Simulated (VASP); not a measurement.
All values below come from PW91 GGA, VASP's PBE PAW potentials (set 64) (plane waves; VASP).

The input files of a VASP run:

### KPOINTS
```
k-points along high-symmetry lines
15
Line-mode
Reciprocal
  0.000000   0.000000   0.000000 ! GAMMA
 -0.500000  -0.500000   0.000000 ! X

 -0.500000  -0.500000   0.000000 ! X
 -0.375000  -0.375000   0.250000 ! U

 -0.375000   0.000000   0.375000 ! K
  0.000000   0.000000   0.000000 ! GAMMA

  0.000000   0.000000   0.000000 ! GAMMA
 -0.000000  -0.000000   0.500000 ! L

 -0.000000  -0.000000   0.500000 ! L
 -0.500000  -0.250000   0.250000 ! W

 -0.500000  -0.250000   0.250000 ! W
 -0.500000  -0.500000   0.000000 ! X
```

### INCAR
```
SYSTEM = HgTe
PREC = Accurate
ENCUT = 520
EDIFF = 1E-7
NELM = 100
ALGO = Normal
LREAL = .FALSE.
LASPH = .TRUE.
ISMEAR = 0
SIGMA = 0.05
GGA = 91
LMAXMIX = 6
LWAVE = .FALSE.
LCHARG = .FALSE.
LORBIT = 11
ICHARG = 11
```

POSCAR:
```
HgTe
1
    0.0000000000     3.3283680906     3.3283680906
    3.3283680906     0.0000000000     3.3283680906
    3.3283680906     3.3283680906     0.0000000000
Hg Te
1 1
Direct
  0.0000000000   0.0000000000   0.0000000000
  0.2500000000   0.2500000000   0.2500000000
```

POTCAR, in this order: Hg Te (PBE.64 set). Program: vasp_std. Read from the step before: CHGCAR.

The run wrote:

File OSZICAR:
```
       N       E                     dE             d eps       ncg     rms          rms(c)
DAV:   1     0.107346282467E+03    0.10735E+03   -0.81184E+03  2364   0.118E+03
DAV:   2     0.158617573543E+01   -0.10576E+03   -0.10067E+03  2610   0.266E+02
DAV:   3    -0.281647669544E+01   -0.44027E+01   -0.43561E+01  2805   0.550E+01
DAV:   4    -0.286181401749E+01   -0.45337E-01   -0.45188E-01  3308   0.520E+00
DAV:   5    -0.286200202584E+01   -0.18801E-03   -0.18799E-03  2805   0.296E-01
DAV:   6    -0.286200711753E+01   -0.50917E-05   -0.50918E-05  3393   0.342E-02
DAV:   7    -0.286200716689E+01   -0.49363E-07   -0.49367E-07  2694   0.244E-03
   1 F= -.28620072E+01 E0= -.28603646E+01  d E =-.328509E-02
```

OUTCAR:
```
 val. band max:        2.1758333543   @ k =   0.0000   0.0000   0.0000

 cond. band min:       2.2692783732   @ k =   0.0000   0.0000   0.0357



 k-point     1 :       0.0000    0.0000    0.0000
  band No.  band energies     occupation
      1      -9.2120      2.00000
      2      -4.7175      2.00000
      3      -4.7175      2.00000
      4      -4.7175      2.00000
      5      -4.2862      2.00000
      6      -4.2862      2.00000
      7       1.2530      2.00000
      8       2.1758      1.48720
      9       2.1758      1.48720
     10       2.1758      1.48719
     11       6.5407      0.00000
     12       6.5407      0.00000
     13       6.5407      0.00000

 k-point     2 :      -0.0357   -0.0357    0.0000
  band No.  band energies     occupation
      1      -9.2048      2.00000
      2      -4.7162      2.00000
      3      -4.7146      2.00000
      4      -4.7146      2.00000
      5      -4.2873      2.00000
      6      -4.2856      2.00000
      7       1.0987      2.00000
      8       2.1408      1.89984
      9       2.1408      1.89984
     10       2.3289      0.00024
     11       6.4610      0.00000
     12       6.5879      0.00000
     13       6.5879      0.00000

 k-point     3 :      -0.0714   -0.0714    0.0000
  band No.  band energies     occupation
      1      -9.1835      2.00000
      2      -4.7122      2.00000
      3      -4.7060      2.00000
      4      -4.7060      2.00000
      5      -4.2904      2.00000
      6      -4.2838      2.00000
      7       0.7798      2.00000
      8       2.0411      1.99999
      9       2.0411      1.99999
     10       2.6421      0.00000
     11       6.2661      0.00000
     12       6.7245      0.00000
     13       6.7245      0.00000

 k-point     4 :      -0.1071   -0.1071    0.0000
  band No.  band energies     occupation
      1      -9.1487      2.00000
      2      -4.7049      2.00000
      3      -4.6919      2.00000
      4      -4.6919      2.00000
...
```

The density is held fixed in this step, so its total energy and stress have no physical meaning. Unless said otherwise, spin-orbit coupling is left out, though it shifts the bands of the heavy elements here.

The band edges printed at the top of OUTCAR don't mean a gap: the threefold level at Γ (2.1758 eV) is partly filled, and valence and conduction bands touch there, so the gap is zero at this level.

The compound is HgTe in the zinc blende structure. It was relaxed first, which changed the volume by +9 %.
